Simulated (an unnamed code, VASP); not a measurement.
# Si81C121 (amorphous Si0.40C0.60): VASP beside the unnamed code

Aim: how closely do two programs agree when they are given the same cell, functional and k mesh? Of the first pair: The structure shown is the start of the unnamed-code relaxation below; VASP solves that cell, so the two are compared at the walk's first step.

Main program and level: unnamed code; plane waves, with VASP 6.6.1 beside it; PBEsol.

### 1. The structure

The cell holds 202 atoms: 81 Si and 121 C. Cell: a = 12.910 Å, b = 12.910 Å, c = 12.910 Å, α = 90.0°, β = 90.0°, γ = 90.0°. As first built, before any earlier steps moved the atoms or strained the cell (in the runner's words): 202 atoms (81 Si, 121 C) placed at random at 2.88 g/cm^3, melted at 4500 K for 10 ps at fixed volume with the Erhart-Albe potential (Erhart and Albe, Phys. Rev. B 71, 035211 (2005)). Quenched from 4500 K to 700 K at 100 K/ps and fixed volume, held 5 ps, then minimised at fixed cell.

### 2. The unnamed code: relaxation, PBEsol

The unnamed code runs on its PAW soft_1 files.

The two programs are compared at the cell with which this relaxation starts, whose forces are those of its first step.

input.yaml reads:

```yaml
crystal:
  lattice:
    - [12.9103, 0.0, 0.0]
    - [0.0, 12.9103, 0.0]
    - [0.0, 0.0, 12.9103]
  atoms:
    - { symbol: Si, position: [0.20006, 0.23198, 0.22021] }
    - { symbol: Si, position: [0.92919, 0.87538, 0.18492] }
    - { symbol: Si, position: [0.60734, 0.51675, 0.28989] }
    - { symbol: Si, position: [0.58834, 0.83175, 0.91888] }
    - { symbol: Si, position: [0.30576, 0.21157, 0.9869] }
    - { symbol: Si, position: [0.5668, 0.56344, 0.96047] }
    - { symbol: Si, position: [0.03474, 0.47972, 0.62998] }
    - { symbol: Si, position: [0.38915, 0.81564, 0.05268] }
    - { symbol: Si, position: [0.53731, 0.73855, 0.37155] }
    - { symbol: Si, position: [0.60251, 0.87468, 0.60118] }
    - { symbol: Si, position: [0.39132, 0.8734, 0.23325] }
    - { symbol: Si, position: [0.34064, 0.0356, 0.28225] }
    - { symbol: Si, position: [0.0826, 0.72728, 0.01656] }
    - { symbol: Si, position: [0.85273, 0.24678, 0.84477] }
    - { symbol: Si, position: [0.03856, 0.25757, 0.05826] }
    - { symbol: Si, position: [0.6888, 0.08518, 0.6235] }
    - { symbol: Si, position: [0.45472, 0.03905, 0.01939] }
    - { symbol: Si, position: [0.86066, 0.18227, 0.50715] }
    - { symbol: Si, position: [0.40452, 0.79176, 0.48973] }
    - { symbol: Si, position: [0.74373, 0.57712, 0.93785] }
    - { symbol: Si, position: [0.40721, 0.42745, 0.17786] }
    - { symbol: Si, position: [0.45396, 0.43965, 0.4414] }
    - { symbol: Si, position: [0.66887, 0.37895, 0.07934] }
    - { symbol: Si, position: [0.18299, 0.59099, 0.84521] }
    - { symbol: Si, position: [0.94138, 0.69555, 0.60506] }
    - { symbol: Si, position: [0.49206, 0.0461, 0.73446] }
    - { symbol: Si, position: [0.1684, 0.71384, 0.61901] }
    - { symbol: Si, position: [0.4554, 0.41588, 0.95177] }
    - { symbol: Si, position: [0.12208, 0.49593, 0.38194] }
    - { symbol: Si, position: [0.01191, 0.66184, 0.17868] }
[... 166 atom lines left out ...]
    - { symbol: C, position: [0.12326, 0.85065, 0.2721] }
    - { symbol: C, position: [0.12188, 0.94306, 0.63972] }
    - { symbol: C, position: [0.78456, 0.15837, 0.05124] }
    - { symbol: C, position: [0.26971, 0.25512, 0.70894] }
    - { symbol: C, position: [0.63234, 0.23448, 0.77889] }
    - { symbol: C, position: [0.38801, 0.36721, 0.54432] }
kpoints:
  mp_grid: { grid: [1, 1, 1] }
hamiltonian:
  xc: pbesol
  pseudopotentials: { kind: paw, paw: { folder: soft_1 }, xc_functional: pbe }
scf:
  occupations: { method: fermi_dirac, width: 0.05 }
output:
  forces: true
relax:
  f_tol: 0.05
  max_steps: 150
  cell: {}
```

Started as:

```console
dft run input.yaml --threads 8 --pin off --max-ram 15872MiB --backend cpu --events-out ev --progress --plain --runs-dir out
```

Numbers of over 12 decimals in the logs are rounded to 6 here.

Output:

```text
Engine: dft, aarch64-unknown-linux-gnu
Pseudopotentials: kind: paw
Pseudopotential: Si, paw, valence charge 4, recommended cutoff 420 eV (normal), soft_1/Si.paw
Pseudopotential: C, paw, valence charge 4, recommended cutoff 420 eV (normal), soft_1/C.paw
Functional definition: PBEsol
  exchange = pbesol_x
  correlation = pbesol_c
Crystal: 202 atoms, lattice volume = 2151.835 Å³
Basis set: ecut = 420 eV, 42115 PW (Γ), exchange–correlation on 180×180×180 points (8 copies of the dense FFT grid, shifted against one another)
Bands: 606, of which v1, the nominal top of the filled ones, is band 404 counted from 1 (403 counted from 0)
Symmetry: 1 space group operations
Space group: P1 (ITA 1), of the structure as read, at distance tolerance 1.3e-4 Å
k-points: 1
Non-local potential: Si, projectors of the file, l = 0: 2, l = 1: 2, l = 2: 1
Non-local potential: C, projectors of the file, l = 0: 2, l = 1: 2, l = 2: 1
PAW form: soft (Blöchl's): semilocal exchange-correlation on the pseudo side does not see the compensation charge
PAW frozen core: Si, regenerated for the run's functional, and the local potential with it (the file was generated under x = pbe(κ = 0.804, μ = 0.219515), c = pbe(β = 0.066725))
PAW frozen core: C, regenerated for the run's functional, and the local potential with it (the file was generated under x = pbe(κ = 0.804, μ = 0.219515), c = pbe(β = 0.066725))
PAW one-centre angular grid: Si, 110 points (default); XC on 64 Gauss nodes
PAW one-centre angular grid: C, 110 points (default); XC on 64 Gauss nodes
Initial density: superposition of atomic densities (chi_scale 0.1, normalization cell, long waves kept (reshape's long-wave potential 1.00 eV rms))
Initial wavefunctions: pseudopotential atomic-orbital guess
Functional: x = pbesol(κ = 0.804, μ = 0.123457), c = pbesol(β = 0.046)
SCF iter   1: F=—  HF=-80160.713893 eV  |F-HF|=—  |Δ(HF+E_count)|=         —  Δρ=1.06e-1  dr2=6.52e2  ethr=3.10e-3  ⟨swp⟩=6.0  Hψ=2826  notcnv=0  defer=99
preconditioner: auto → Kerker (q_TF=auto, 2.317 Å⁻¹)  [metal: Δε(μ)=0.027 eV  Ē_g=11.521 eV  σ=0.050 eV  W_gap=0.14  n_scr=460 (ndim 8)  ℏωp=22.8 eV  f_vac=0.000  D(μ)=52.74/eV (n_scr^D=340)]
SCF iter   2: F=—  HF=-80095.421306 eV  |F-HF|=—  |Δ(HF+E_count)|=    6.53e1  Δρ=5.69e-2  dr2=2.68e2  ethr=3.10e-3  ⟨swp⟩=3.0  Hψ=1149  notcnv=0  defer=165
SCF iter   3: F=—  HF=-80060.616153 eV  |F-HF|=—  |Δ(HF+E_count)|=    3.48e1  Δρ=1.32e-2  dr2=1.74e1  ethr=3.10e-3  ⟨swp⟩=4.0  Hψ=1620  notcnv=0  defer=165
SCF iter   4: F=—  HF=-80058.844238 eV  |F-HF|=—  |Δ(HF+E_count)|=    1.77e0  Δρ=5.18e-3  dr2=2.72e0  ethr=2.15e-3  ⟨swp⟩=2.0  Hψ=493  notcnv=0  defer=165
SCF iter   5: F=—  HF=-80058.627781 eV  |F-HF|=—  |Δ(HF+E_count)|=   2.16e-1  Δρ=1.96e-3  dr2=2.58e-1  ethr=3.36e-4  ⟨swp⟩=4.0  Hψ=643  notcnv=0  defer=165
SCF iter   6: F=—  HF=-80058.603443 eV  |F-HF|=—  |Δ(HF+E_count)|=   2.43e-2  Δρ=7.76e-4  dr2=4.12e-2  ethr=3.19e-5  ⟨swp⟩=5.0  Hψ=1085  notcnv=0  defer=164
SCF iter   7: F=—  HF=-80058.601247 eV  |F-HF|=—  |Δ(HF+E_count)|=   2.20e-3  Δρ=2.48e-4  dr2=4.41e-3  ethr=5.10e-6  ⟨swp⟩=3.0  Hψ=867  notcnv=0  defer=164
SCF iter   8: F=—  HF=-80058.601232 eV  |F-HF|=—  |Δ(HF+E_count)|=   1.45e-5  Δρ=7.97e-5  dr2=4.95e-4  ethr=5.45e-7  ⟨swp⟩=3.0  Hψ=922  notcnv=0  defer=164
SCF iter   9: F=—  HF=-80058.601192 eV  |F-HF|=—  |Δ(HF+E_count)|=   4.07e-5  Δρ=2.69e-5  dr2=5.41e-5  ethr=6.13e-8  ⟨swp⟩=2.0  Hψ=506  notcnv=0  defer=164
SCF iter  10: F=—  HF=-80058.601083 eV  |F-HF|=—  |Δ(HF+E_count)|=   1.09e-4  Δρ=9.36e-6  dr2=4.22e-6  ethr=6.70e-9  ⟨swp⟩=3.0  Hψ=1203  notcnv=0  defer=164
SCF iter  11: F=—  HF=-80058.601083 eV  |F-HF|=—  |Δ(HF+E_count)|=   2.41e-7  Δρ=2.98e-6  dr2=6.14e-7  ethr=5.22e-10  ⟨swp⟩=3.0  Hψ=859  notcnv=0  defer=164
SCF iter  12: F=-80058.601082 eV  HF=-80058.601083 eV  |F-HF|=4.48e-8  |Δ(HF+E_count)|=   1.58e-8  Δρ=9.90e-7  dr2=7.13e-8  ethr=1.24e-11  ⟨swp⟩=4.0  Hψ=1703  notcnv=0
SCF 1 converged in 12 iterations: F = -80058.601082 eV  dr2 = 7.13e-8
  greatest PAW one-centre occupation: 0.679 electrons in one spin orbital (limit 2), on the C atom at site 134 (counted from 0), in its partial waves of l = 0
relax step   1: F+E_penalty+E_count = -80058.60108249 eV  Δ(F+E_penalty+E_count) = +0.000e0 eV  max|allowed force component| = 3.129e0 eV/Å  Δτ_max = 0.0000 Å  P = +1.036 GPa  Ω = 2151.835 Å³  (12 SCF iters, dr2 threshold 1.00e-7 eV, accepted)
Crystal: 202 atoms, lattice volume = 2159.822 Å³
Basis set: ecut = 420 eV, 42259 PW (Γ), exchange–correlation on 180×180×180 points (8 copies of the dense FFT grid, shifted against one another)
Initial density: handed on by an earlier stage of this run
Initial wavefunctions: those handed on with the density
iter 1 solved again at ethr=5.74e-4 eV; its pass at ethr=3.10e-3 eV (dr2=4.63e0 eV) is discarded
[...]
- { symbol: C, position: [0.916547, 0.573639, 0.319784] }
    - { symbol: C, position: [0.316603, 0.987691, 0.959178] }
    - { symbol: C, position: [0.883072, 0.673924, 0.299245] }
    - { symbol: C, position: [0.276547, 0.863968, 0.721277] }
    - { symbol: C, position: [0.588519, 0.339473, 0.839479] }
    - { symbol: C, position: [0.791316, 0.00811288, 0.277289] }
    - { symbol: C, position: [0.170476, 0.717764, 0.463640] }
    - { symbol: C, position: [0.939884, 0.487350, 0.504940] }
    - { symbol: C, position: [0.954410, 0.592810, 0.817371] }
    - { symbol: C, position: [0.225728, 0.358677, 0.700430] }
    - { symbol: C, position: [0.996857, 0.032248, 0.962349] }
    - { symbol: C, position: [0.472756, 0.394924, 0.833461] }
    - { symbol: C, position: [0.613067, 0.991209, 0.672647] }
    - { symbol: C, position: [0.302484, 0.568186, 0.599037] }
    - { symbol: C, position: [0.137772, 0.407686, 0.200434] }
    - { symbol: C, position: [0.849439, 0.478133, 0.097053] }
    - { symbol: C, position: [0.871775, 0.017350, 0.932621] }
    - { symbol: C, position: [0.959513, 0.425571, 0.733879] }
    - { symbol: C, position: [0.969038, 0.073576, 0.243127] }
    - { symbol: C, position: [0.894169, 0.724800, 0.199505] }
    - { symbol: C, position: [0.969025, 0.565458, 0.423484] }
    - { symbol: C, position: [0.197487, 0.188159, 0.785601] }
    - { symbol: C, position: [0.118685, 0.836677, 0.076660] }
    - { symbol: C, position: [0.055179, 0.636835, 0.774009] }
[...]
- { symbol: C, position: [0.00799382, 0.168950, 0.515990] }
    - { symbol: C, position: [0.136771, 0.358853, 0.614021] }
    - { symbol: C, position: [0.118770, 0.856328, 0.277976] }
    - { symbol: C, position: [0.102111, 0.935981, 0.632845] }
    - { symbol: C, position: [0.797075, 0.157956, 0.051085] }
    - { symbol: C, position: [0.275981, 0.248715, 0.723995] }
    - { symbol: C, position: [0.607557, 0.232239, 0.786460] }
    - { symbol: C, position: [0.409327, 0.354855, 0.572368] }
```

Elapsed: 19 min, on 8 threads of Arm Neoverse V2, shared host; peak memory 3.4 GiB.

The column dr2 measures how far the density is from self-consistency, as an energy; F and HF (Harris–Foulkes) agree once it is small.

### 3. VASP: single point, PBEsol, start cell, pair 1

The same cell, functional, mesh and smearing now go to VASP, with its own data sets.

Lines of VASP's logs that name or quote its potential files are left out.

INCAR reads:

```
SYSTEM = Si81C121
PREC = Accurate
ENCUT = 520
EDIFF = 1E-06
NELM = 120
ISMEAR = -1
SIGMA = 0.05
LREAL = Auto
ALGO = Normal
GGA = PS
NBANDS = 545
LORBIT = 11
LWAVE = .FALSE.
LCHARG = .FALSE.
ISIF = 2
LASPH = .TRUE.
GGA_COMPAT = .FALSE.
EFERMI = MIDGAP
```

POSCAR reads:

```
Si81C121
1.0
   12.9103000000      0.0000000000      0.0000000000
    0.0000000000     12.9103000000      0.0000000000
    0.0000000000      0.0000000000     12.9103000000
Si C
81 121
Direct
    0.2000573186      0.2319775683      0.2202117689
    0.9291883225      0.8753785737      0.1849221164
    0.6073367776      0.5167501917      0.2898925664
    0.5883364445      0.8317467448      0.9188787247
    0.3057636151      0.2115675081      0.9869019310
    0.5668032501      0.5634415931      0.9604734204
    0.0347397040      0.4797177447      0.6299776148
    0.3891466503      0.8156433235      0.0526788688
    0.5373074212      0.7385498401      0.3715482986
    0.6025111732      0.8746814559      0.6011789037
    0.3913232071      0.8734034066      0.2332478719
    0.3406427426      0.0355994826      0.2822475078
    0.0826007142      0.7272797689      0.0165604207
    0.8527299908      0.2467797030      0.8447673563
    0.0385583604      0.2575695375      0.0582635570
    0.6887988660      0.0851800500      0.6235021649
    0.4547221986      0.0390463428      0.0193876207
    0.8606616423      0.1822730688      0.5071532033
    0.4045219708      0.7917631658      0.4897330039
    0.7437317491      0.5771205936      0.9378480748
    0.4072097473      0.4274494009      0.1778579894
    0.4539631147      0.4396489625      0.4413995027
    0.6688690425      0.3789532389      0.0793397520
    0.1829934239      0.5909932380      0.8452088642
    0.9413801383      0.6955531630      0.6050595261
    0.4920567299      0.0461027242      0.7344600823
    0.1684004245      0.7138408867      0.6190096280
    0.4554038249      0.4158772453      0.9517671936
    0.1220808192      0.4959296066      0.3819430997
    0.0119129687      0.6618436442      0.1786790392
[... 166 atom lines left out ...]
    0.1232581737      0.8506463831      0.2721005709
    0.1218794296      0.9430609668      0.6397217725
    0.7845596152      0.1583696738      0.0512381587
    0.2697071331      0.2551218794      0.7089378248
    0.6323400696      0.2344794466      0.7788897237
    0.3880080246      0.3672106767      0.5443173280
```

KPOINTS reads:

```
Automatic mesh
0
Gamma
1 1 1
0 0 0
```

PAW data sets: Si and C (PBE family, release 64).

Started as:

```console
export OMP_NUM_THREADS=3
mpirun -np 1 vasp_gam
```

Output:

```text
[banner, memory and clock lines left out]
running    1 mpi-ranks, on    1 nodes
[...]
Offloading initialized ...    1 GPUs detected
[...]
|                                                                             |
|               ----> ADVICE to this user running VASP <----                  |
|                                                                             |
|     You enforced a specific xc type in the INCAR file but a different       |
|     [... a line on the potential file left out ...]
|     I HOPE YOU KNOW WHAT YOU ARE DOING!                                     |
|                                                                             |

 LDA part: xc-table for (Slater+PW92), standard interpolation
 POSCAR, INCAR and KPOINTS ok, starting setup
[...]
entering main loop
       N       E                     dE             d eps       ncg     rms          rms(c)
DAV:   1     0.490653787885E+04    0.49065E+04   -0.42463E+05  1090   0.142E+03
DAV:   2    -0.100280572149E+04   -0.59093E+04   -0.55580E+04  1379   0.291E+02
DAV:   3    -0.160030431578E+04   -0.59750E+03   -0.57658E+03  1340   0.870E+01
DAV:   4    -0.162035470143E+04   -0.20050E+02   -0.19794E+02  1316   0.172E+01
[...]
DAV:  19    -0.150068501178E+04    0.56565E-05   -0.75777E-05  1252   0.135E-02    0.129E-02
DAV:  20    -0.150068501155E+04    0.22307E-06   -0.19373E-05  1268   0.622E-03    0.717E-03
DAV:  21    -0.150068501134E+04    0.21578E-06   -0.43104E-06   924   0.312E-03
   1 F= -.15006850E+04 E0= -.15004468E+04  d E =-.476490E+00
```

OUTCAR, selected parts (step 3):

```text
  FREE ENERGIE OF THE ION-ELECTRON SYSTEM (eV)
  ---------------------------------------------------
  free  energy   TOTEN  =     -1500.6850113390 eV

  energy  without entropy=    -1500.2085211315  energy(sigma->0) =    -1500.44676624

[... 1 further part left out ...]
```

The gap is under twice the smearing width, so the edge states are partly filled and the run can't tell a small gap from a semimetal.

### 4. Differences

Known differences besides the potentials themselves: the cutoff is 420 eV in the unnamed code and 520 eV in VASP (PREC = Accurate, projectors in real space); the unnamed code makes its cores anew for this functional, VASP keeps those of its PBE data sets. Total energies have different zeros and are not compared.

Forces on 9 of the 202 atoms, those with the largest forces and the largest differences (eV/Å; atoms numbered as in POSCAR):

```tsv
atom	unnamed code x, y, z	VASP x, y, z
C83	1.127, -1.894, 2.162	1.109, -1.855, 2.149
C89	2.114, 2.630, 0.148	2.088, 2.637, 0.152
C99	1.247, 0.349, 0.019	1.301, 0.362, 0.023
C129	2.004, -2.713, 0.397	2.008, -2.737, 0.389
C148	0.969, -3.129, 0.921	0.930, -3.166, 0.904
C149	0.398, 2.507, -1.367	0.412, 2.472, -1.332
C154	-1.427, 2.350, -1.026	-1.421, 2.331, -1.018
C162	1.622, -2.592, 0.185	1.603, -2.583, 0.163
C190	-0.194, -0.258, 0.738	-0.204, -0.216, 0.771
```

The forces differ by 16 meV/Å r.m.s., which is 2.0 % of the r.m.s. force of 0.816 eV/Å (both taken over all components).

### 5. The unnamed code: relaxation, PBEsol

This run makes the geometry at which the two programs are then compared. The cell compared in this pair holds 2106.26 Å³, against 2151.84 Å³ for the pair before.

The structure compared here is the end of the unnamed-code relaxation.

This is the run of step 2 again, met here at its other cell.

### 6. VASP: single point, PBEsol, relaxed cell, pair 2

The same cell, functional, mesh and smearing now go to VASP, with its own data sets.

Edit INCAR of step 3 so:

```diff
@@ -2,3 +2,3 @@
 PREC = Accurate
-ENCUT = 520
+ENCUT = 600
 EDIFF = 1E-06
```

POSCAR reads:

```
Si81C121
1.0
   12.5971930000      0.0215280000     -0.0977690000
    0.0215280000     12.8918920000      0.0440040000
   -0.0977690000      0.0440040000     12.9704220000
Si C
81 121
Direct
    0.1936900000      0.2061000000      0.2155000000
    0.9243500000      0.8676500000      0.1791400000
    0.6447200000      0.4884100000      0.2677100000
    0.5720400000      0.8556900000      0.9241700000
    0.3107700000      0.2171800000      0.9742600000
    0.5506900000      0.6335500000      0.9926500000
    0.0381900000      0.4765300000      0.6203400000
    0.4082400000      0.8226700000      0.0746300000
    0.5903400000      0.7173800000      0.4109000000
    0.6050900000      0.8759100000      0.5812200000
    0.3883500000      0.8633100000      0.2465600000
    0.3586700000      0.0366400000      0.2809200000
    0.0660100000      0.7271200000      0.0006500000
    0.8847500000      0.2312400000      0.8483100000
    0.0702300000      0.2560900000      0.0756400000
    0.6805300000      0.1077100000      0.6072700000
    0.4502500000      0.0493600000      0.0043800000
    0.8604600000      0.1810500000      0.5155500000
    0.4128300000      0.7698900000      0.4892300000
    0.7701100000      0.5743600000      0.9223100000
    0.4071700000      0.4222700000      0.1774800000
    0.4690800000      0.4423900000      0.4684100000
    0.6841000000      0.3907700000      0.0754700000
    0.1815400000      0.5840000000      0.8403300000
    0.9274600000      0.6750300000      0.6029000000
    0.4841000000      0.0632300000      0.7087900000
    0.1637300000      0.7154500000      0.6111000000
    0.4666700000      0.4249300000      0.9778700000
    0.1041400000      0.4877200000      0.3745900000
    0.0194400000      0.6474200000      0.1565600000
[... 166 atom lines left out ...]
    0.1187700000      0.8563300000      0.2779800000
    0.1021100000      0.9359800000      0.6328500000
    0.7970800000      0.1579600000      0.0510900000
    0.2759800000      0.2487200000      0.7240000000
    0.6075600000      0.2322400000      0.7864600000
    0.4093300000      0.3548600000      0.5723700000
```

KPOINTS is that of step 3.

Output:

```text
[banner, memory and clock lines left out]
running    1 mpi-ranks, on    1 nodes
[...]
Offloading initialized ...    1 GPUs detected
[...]
[... a notice as in an earlier step ...]

 LDA part: xc-table for (Slater+PW92), standard interpolation
 POSCAR, INCAR and KPOINTS ok, starting setup
[...]
entering main loop
       N       E                     dE             d eps       ncg     rms          rms(c)
DAV:   1     0.526955613032E+04    0.52696E+04   -0.46510E+05  1090   0.161E+03
DAV:   2    -0.984492768467E+03   -0.62540E+04   -0.58773E+04  1347   0.306E+02
DAV:   3    -0.162655875930E+04   -0.64207E+03   -0.62489E+03  1356   0.907E+01
DAV:   4    -0.164782763578E+04   -0.21269E+02   -0.21056E+02  1308   0.178E+01
[...]
DAV:  16    -0.153084591835E+04    0.52741E-05   -0.71309E-05  1276   0.123E-02    0.178E-02
DAV:  17    -0.153084591851E+04   -0.15603E-06   -0.26876E-05  1284   0.710E-03    0.610E-03
DAV:  18    -0.153084591884E+04   -0.33844E-06   -0.58396E-06  1180   0.327E-03
   1 F= -.15308459E+04 E0= -.15307620E+04  d E =-.167765E+00
```

OUTCAR, selected parts (step 6):

```text
  FREE ENERGIE OF THE ION-ELECTRON SYSTEM (eV)
  ---------------------------------------------------
  free  energy   TOTEN  =     -1530.8459188441 eV

  energy  without entropy=    -1530.6781540091  energy(sigma->0) =    -1530.76203643

[... 1 part as in an earlier step ...]

[... 1 further part left out ...]
[key lines of the parts left out:]
E-fermi :   8.2245
```

The run ends at a pressure of 0.25 GPa, with forces up to 0.067 eV/Å.

### 7. Differences

What differs besides the data sets and the points named for the pairs above, as far as they apply: the cutoff is 420 eV in the unnamed code and 600 eV in VASP (PREC = Accurate, projectors in real space). Total energies have different zeros and are not compared.

Compared:

```tsv
quantity	unnamed code	VASP	difference
pressure (GPa)	0.02	0.25	-0.23
gap on the k mesh (eV)	0.161	0.161	+0.001
```

The largest component of a force difference here is 62 meV/Å. A gap on the mesh is an upper bound, since the band edges may lie between its points.

### 8. Outcome

```
r.m.s. force difference (single point, PBEsol, start cell, pair 1)   : 2.0 % of the r.m.s. force
r.m.s. force difference (single point, PBEsol, relaxed cell, pair 2) : 15 meV/Å
```

**Reading.** The r.m.s. force difference is 15 meV/Å (single point, PBEsol, relaxed cell, pair 2), beyond the 12 meV/Å picked in this series as the mark of a large difference. What causes the difference of the single point, PBEsol, relaxed cell, pair 2 pair stays open here. Such differences can come from data sets, numerical settings and the points named under the comparisons, not from the functional's error against experiment.

[Lines on the potential files, build, host, timing and source positions are cut from VASP's logs without a mark.]

[Logs are printed without paths, hosts, clocks, repeated set-up lines and the standing remarks that a program may print on its own settings, such as how far it seeks lower states.]

[Hosts, paths, dates, database ids (printed as entryN), source tags and the programs' standing remarks are cut or masked in the printed files.]

[VASP runs that did not converge can be left out without a line of their own.]
